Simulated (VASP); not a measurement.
# RbBaIF2 (P4/mmm) in VASP: single point with PBE

Aim: the single point of RbBaIF2 with PBE.

Everything below comes from runs of VASP 6.6.1. Logs are shortened: lines on timing, memory, paths and dates and some standing lists are left out, and cuts for length are marked.

**1. The crystal as given**

The structure is tetragonal, space group P4/mmm (No. 123). Conventional cell: a = 5.762 Å, b = 5.762 Å, c = 5.762 Å, α = 90.00°, β = 90.00°, γ = 90.00°. Rb (site symmetry 4/mmm) has 8 F at 4.07 Å and 4 I at 4.07 Å as nearest neighbours. Ba (site symmetry 4/mmm) has 4 F at 2.88 Å and 2 I at 2.88 Å as nearest neighbours. F (site symmetry mmm) has 2 Ba at 2.88 Å as nearest neighbours. I (site symmetry 4/mmm) has 2 Ba at 2.88 Å as nearest neighbours.

The cell was built by a generator and needn't be a form met in nature.

**2. Single point, PBE**

The input, INCAR:

```
SYSTEM = RbBaIF2
PREC     = Accurate       ! precision mode
ENCUT    = 520            ! plane-wave cutoff, eV
EDIFF    = 1E-6           ! SCF threshold, eV
ISMEAR   = 0              ! smearing method
SIGMA    = 0.1            ! smearing width, eV
LREAL    = .False.        ! projectors in reciprocal space
LASPH    = .True.         ! aspherical terms in the spheres
NELM     = 60             ! most SCF steps
ALGO     = Normal         ! electronic algorithm
ISIF     = 2              ! what is computed and relaxed
LWAVE    = .False.        ! write WAVECAR
LCHARG   = .True.         ! write CHGCAR
GGA      = PE             ! functional
LELF     = .True.         ! ELF
LVHAR    = .True.       
NBANDS   = 28             ! bands
```

The input, KPOINTS:

```
Automatic mesh
0
Gamma
  4 4 4
  0 0 0
```

The input, POSCAR:

```
RbBaIF2
1.0
    5.7618000000      0.0000000000      0.0000000000
    0.0000000000      5.7618000000      0.0000000000
    0.0000000000      0.0000000000      5.7618000000
Rb Ba F I
1 1 2 1
Direct
    0.0000000000      0.0000000000      0.0000000000
    0.5000000000      0.5000000000      0.5000000000
    0.5000000000      0.0000000000      0.5000000000
    0.0000000000      0.5000000000      0.5000000000
    0.5000000000      0.5000000000      0.0000000000
```

Potentials or basis: VASP PAW PBE potentials, release 64 (Rb_sv, Ba_sv, F, I).

Command:

```sh
$ cat potpaw_PBE.64/Rb_sv/POTCAR potpaw_PBE.64/Ba_sv/POTCAR potpaw_PBE.64/F/POTCAR potpaw_PBE.64/I/POTCAR > POTCAR
$ mpirun -np 1 vasp_std > vasp.out
```

OUTCAR:

```text
SYSTEM = RbBaIF2
   PREC = Accurate
   ENCUT = 520
   EDIFF = 1E-6
   ISMEAR = 0
   LREAL = .False.
   LASPH = .True.
   NELM = 60
   ISIF = 2
   GGA = PE

 ion  position               nearest neighbor table
   1  0.000  0.000  0.000-   5 4.07   5 4.07   5 4.07   5 4.07   2 4.99   2 4.99   2 4.99   2 4.99
                             2 4.99   2 4.99   2 4.99   2 4.99
   2  0.500  0.500  0.500-   3 2.88   4 2.88   5 2.88   5 2.88   3 2.88   4 2.88   1 4.99   1 4.99
                             1 4.99   1 4.99   1 4.99   1 4.99   1 4.99   1 4.99
   3  0.500  0.000  0.500-   2 2.88   2 2.88
   4  0.000  0.500  0.500-   2 2.88   2 2.88
   5  0.500  0.500  0.000-   2 2.88   2 2.88   1 4.07   1 4.07   1 4.07   1 4.07

  LATTYP: Found a simple cubic cell.
 ALAT       =     5.7618000000

  Lattice vectors:

 A1 = (   5.7618000000,   0.0000000000,   0.0000000000)
 A2 = (   0.0000000000,   5.7618000000,   0.0000000000)
 A3 = (   0.0000000000,   0.0000000000,   5.7618000000)

Analysis of symmetry for initial positions (statically):
=====================================================================
 Subroutine PRICEL returns:
 Original cell was already a primitive cell.

 Routine SETGRP: Setting up the symmetry group for a
 simple cubic supercell.

 Subroutine GETGRP returns: Found 16 space group operations
 (whereof 16 operations were pure point group operations)
 out of a pool of 48 trial point group operations.

The static configuration has the point symmetry D_4h.

Analysis of symmetry for dynamics (positions and initial velocities):
=====================================================================
 Subroutine PRICEL returns:
 Original cell was already a primitive cell.

 Routine SETGRP: Setting up the symmetry group for a
 simple cubic supercell.

 Subroutine GETGRP returns: Found 16 space group operations
 (whereof 16 operations were pure point group operations)
 out of a pool of 48 trial point group operations.

The dynamic configuration has the point symmetry D_4h.

 Subroutine INISYM returns: Found 16 space group operations
 (whereof 16 operations are pure point group operations),
 and found     1 'primitive' translations

----------------------------------------------------------------------------------------

                                     Primitive cell

  volume of cell :     191.2822

  direct lattice vectors                    reciprocal lattice vectors
     5.761800000  0.000000000  0.000000000     0.173556875  0.000000000  0.000000000
     0.000000000  5.761800000  0.000000000     0.000000000  0.173556875  0.000000000
     0.000000000  0.000000000  5.761800000     0.000000000  0.000000000  0.173556875

  length of vectors
     5.761800000  5.761800000  5.761800000     0.173556875  0.173556875  0.173556875

  position of ions in fractional coordinates (direct lattice)
     0.000000000  0.000000000  0.000000000
     0.500000000  0.500000000  0.500000000
     0.500000000  0.000000000  0.500000000
     0.000000000  0.500000000  0.500000000
     0.500000000  0.500000000  0.000000000

  ion indices of the primitive-cell ions
   primitive index   ion index
                 1           1
                 2           2
                 3           3
                 4           4
                 5           5

----------------------------------------------------------------------------------------

 KPOINTS: Automatic mesh

Automatic generation of k-mesh.
 Grid dimensions read from file:
 generate k-points for:    4    4    4

 Generating k-lattice:

  Cartesian coordinates                     Fractional coordinates (reciprocal lattice)
     0.043389219  0.000000000  0.000000000     0.250000000  0.000000000  0.000000000
     0.000000000  0.043389219  0.000000000     0.000000000  0.250000000  0.000000000
     0.000000000  0.000000000  0.043389219     0.000000000  0.000000000  0.250000000

  Length of vectors
     0.043389219  0.043389219  0.043389219

  Shift w.r.t. Gamma in fractional coordinates (k-lattice)
     0.000000000  0.000000000  0.000000000

 Subroutine IBZKPT returns following result:
 ===========================================

 Found     18 irreducible k-points:

 Following reciprocal coordinates:
            Coordinates               Weight
  0.000000  0.000000  0.000000      1.000000
  0.250000  0.000000  0.000000      4.000000
  0.000000  0.000000  0.250000      2.000000
  0.500000  0.000000  0.000000      2.000000
  0.000000  0.000000  0.500000      1.000000
  0.250000  0.250000  0.000000      4.000000
[... 10 lines left out ...]
  0.250000  0.500000  0.500000      4.000000
  0.500000  0.500000  0.500000      1.000000
   k-points           NKPTS =     18   k-points in BZ     NKDIM =     18   number of bands    NBANDS=     28
   number of dos      NEDOS =    301   number of ions     NIONS =      5
   total plane-waves  NPLWV = 110592
   dimension x,y,z NGX =    48 NGY =   48 NGZ =   48
   dimension x,y,z NGXF=    96 NGYF=   96 NGZF=   96
   ions per type =               1   1   2   1
   NGX,Y,Z   is equivalent  to a cutoff of  13.85, 13.85, 13.85 a.u.
   NGXF,Y,Z  is equivalent  to a cutoff of  27.70, 27.70, 27.70 a.u.
 SYSTEM =  RbBaIF2
   PREC   = accura    normal or accurate (medium, high low for compatibility)
   ISTART =      0    job   : 0-new  1-cont  2-samecut
   ICHARG =      2    charge: 1-file 2-atom 10-const
   ISPIN  =      1    spin polarized calculation?
   LNONCOLLINEAR =      F non collinear calculations
   LSORBIT =      F    spin-orbit coupling
   LASPH  =      T    aspherical Exc in radial PAW
   ENCUT  =  520.0 eV  38.22 Ry    6.18 a.u.  10.71 10.71 10.71*2*pi/ulx,y,z
   NELM   =     60;   NELMIN=  2; NELMDL= -5     # of ELM steps
   EDIFF  = 0.1E-05   stopping-criterion for ELM
   LREAL  =      F    real-space projection
   EDIFFG = 0.1E-04   stopping-criterion for IOM
   NSW    =      0    number of steps for IOM
   IBRION =     -1    ionic relax: 0-MD 1-quasi-New 2-CG
   NFREE  =      0    steps in history (QN), initial steepest desc. (CG)
   ISIF   =      2    stress and relaxation
   ISYM   =      2    0-nonsym 1-usesym 2-fastsym
   POTIM  = 0.5000    time-step for ionic-motion
   TEBEG  =    0.0;   TEEND  =   0.0 temperature during run
   PSTRESS=    0.0 pullay stress
   NELECT =      40.0000    total number of electrons
   NUPDOWN=      -1.0000    fix difference up-down
   EMIN   =  10.00;   EMAX   =-10.00  energy-range for DOS
   EFERMI =   0.00;   METHOD = LEGACY
   ISMEAR =     0;   SIGMA  =   0.10  broadening in eV -4-tet -1-fermi 0-gaus
   EFERMI_NEDOS =   21; number of points for ismear=-14 and -15
   IALGO  =     38    algorithm
   IMIX   =      4    mixing-type and parameters
     AMIX     =   0.40;   BMIX     =  1.00
     AMIX_MAG =   1.60;   BMIX_MAG =  1.00
  volume/ion in A,a.u.               =      38.26       258.17
  Fermi-wavevector in a.u.,A,eV,Ry     =   0.971710  1.836266 12.846896  0.944220
  Thomas-Fermi vector in A             =   2.101949
   LORBIT       =      0    0 simple, 1 ext, 2 COOP (PROOUT), +10 PAW based schemes
   GGA     = PE    functional components
   LHFCALC =     F    Hartree Fock is set to
   AEXX    =    0.0000 exact exchange contribution
   IVDW    =     0    specifies the selected vdW correction
   LEPSILON=     F    determine dielectric tensor
   LRPA    =     F    only Hartree local field effects (RPA)
 non-spin polarized calculation
 Gauss-broadening in eV      SIGMA  =   0.10
  energy-cutoff  :      520.00
  volume of cell :      191.28
 maximum number of plane-waves:      5232
 NGX is ok and might be reduce to    48
   NGX = 21   NGY = 21   NGZ = 21

 number of electron      39.9999981 magnetization

 Free energy of the ion-electron system (eV)
  ---------------------------------------------------
  ext. energy  EPLUGINS =         0.00000000
  ---------------------------------------------------
  free energy    TOTEN  =       -19.29516580 eV

  energy without entropy =      -19.29516580  energy(sigma->0) =      -19.29516580

 E-fermi :  -0.2142     XC(G=0):  -6.8339

 val. band max:       -0.7504151778   @ k =   0.0000   0.0000   0.0000
 cond. band min:       2.1442975452   @ k =   0.0000   0.0000   0.0000
 fundamental gap:      2.8947127230
 Fermi energy:        -0.2142215706

 k-point     1 :       0.0000    0.0000    0.0000
  band No.  band energies     occupation
      1     -27.3000      2.00000
      2     -26.5451      2.00000
      3     -20.5094      2.00000
      4     -20.4973      2.00000
      5     -12.6247      2.00000
      6     -12.5422      2.00000
[... 20 lines left out ...]
     27       6.0376      0.00000
     28       6.6909      0.00000

 k-point     2 :       0.2500    0.0000    0.0000
  band No.  band energies     occupation
      1     -27.2999      2.00000
      2     -26.5430      2.00000
      3     -20.5193      2.00000
      4     -20.5024      2.00000
      5     -12.6229      2.00000
      6     -12.5519      2.00000
[... 20 lines left out ...]
     27       6.0959      0.00000
     28       6.6736      0.00000

 k-point     3 :       0.0000    0.0000    0.2500
  band No.  band energies     occupation
      1     -27.2999      2.00000
      2     -26.5433      2.00000
      3     -20.5092      2.00000
      4     -20.4976      2.00000
      5     -13.6806      2.00000
      6     -11.6947      2.00000
[... 20 lines left out ...]
     27       6.0974      0.00000
     28       6.3290      0.00000

 k-point     4 :       0.5000    0.0000    0.0000
  band No.  band energies     occupation
      1     -27.2998      2.00000
      2     -26.5409      2.00000
      3     -20.5327      2.00000
      4     -20.5032      2.00000
      5     -12.6211      2.00000
      6     -12.5613      2.00000
[... 392 lines left out ...]
     27       6.1488      0.00000
     28       6.6159      0.00000

 k-point    17 :       0.2500    0.5000    0.5000
  band No.  band energies     occupation
      1     -27.2996      2.00000
      2     -26.5350      2.00000
      3     -20.5327      2.00000
      4     -20.5179      2.00000
      5     -14.0641      2.00000
      6     -11.6052      2.00000
[... 20 lines left out ...]
     27       6.0279      0.00000
     28       6.3976      0.00000

 k-point    18 :       0.5000    0.5000    0.5000
  band No.  band energies     occupation
      1     -27.2995      2.00000
      2     -26.5329      2.00000
      3     -20.5329      2.00000
      4     -20.5329      2.00000
      5     -14.0593      2.00000
      6     -11.5271      2.00000
[... 20 lines left out ...]
     27       6.0953      0.00000
     28       7.1553      0.00000

------------------------ aborting loop because EDIFF is reached ----------------------------------------

  FORCE on cell =-STRESS in cart. coord.  units (eV):
  Direction    XX          YY          ZZ          XY          YZ          ZX
  --------------------------------------------------------------------------------------
  -------------------------------------------------------------------------------------
  Total       -5.0892507     -5.0892507     19.3445803      0.0000000     -0.0000000      0.0000000
  in kB      -42.6275025    -42.6275025    162.0299719      0.0000000     -0.0000000      0.0000000
  external PRESSURE =      25.5916556 kB  Pullay stress =       0.0000000 kB

 VOLUME and BASIS-vectors are now :
 -----------------------------------------------------------------------------
  energy-cutoff  :      520.00
  volume of cell :      191.28
      direct lattice vectors                 reciprocal lattice vectors
     5.761800000  0.000000000  0.000000000     0.173556875  0.000000000  0.000000000
     0.000000000  5.761800000  0.000000000     0.000000000  0.173556875  0.000000000
     0.000000000  0.000000000  5.761800000     0.000000000  0.000000000  0.173556875

 POSITION                                       TOTAL-FORCE (eV/Angst)
 -----------------------------------------------------------------------------------
      0.00000      0.00000      0.00000         0.000000      0.000000      0.000000
      2.88090      2.88090      2.88090         0.000000      0.000000      0.000000
      2.88090      0.00000      2.88090         0.000000      0.000000      0.000000
      0.00000      2.88090      2.88090         0.000000      0.000000      0.000000
      2.88090      2.88090      0.00000         0.000000      0.000000      0.000000
 -----------------------------------------------------------------------------------
    total drift:                                0.000000      0.000000     -0.000000

  FREE ENERGIE OF THE ION-ELECTRON SYSTEM (eV)
  ---------------------------------------------------
  free  energy   TOTEN  =       -19.2951658017 eV

  energy  without entropy=      -19.2951658017  energy(sigma->0) =      -19.29516580
```

Run time: 92 s. Hardware: 1 thread of Intel Xeon Platinum 8259CL at 2.50GHz (Skylake/Cascade Lake), shared host; peak memory 0.38 GiB.

Results:

| Quantity | Value |
| --- | --- |
| Free energy | -19.2952 eV |
| Pressure | 2.6 GPa |
| Band gap on the k mesh | 2.89 eV, direct |

Stress tensor (GPa, compression positive):
```
-4.26  0.00  0.00
 0.00 -4.26  0.00
 0.00  0.00 16.20
```

Caveat: spin-orbit coupling is left out, which moves the levels of the heavy elements. A k mesh can miss the band edges.
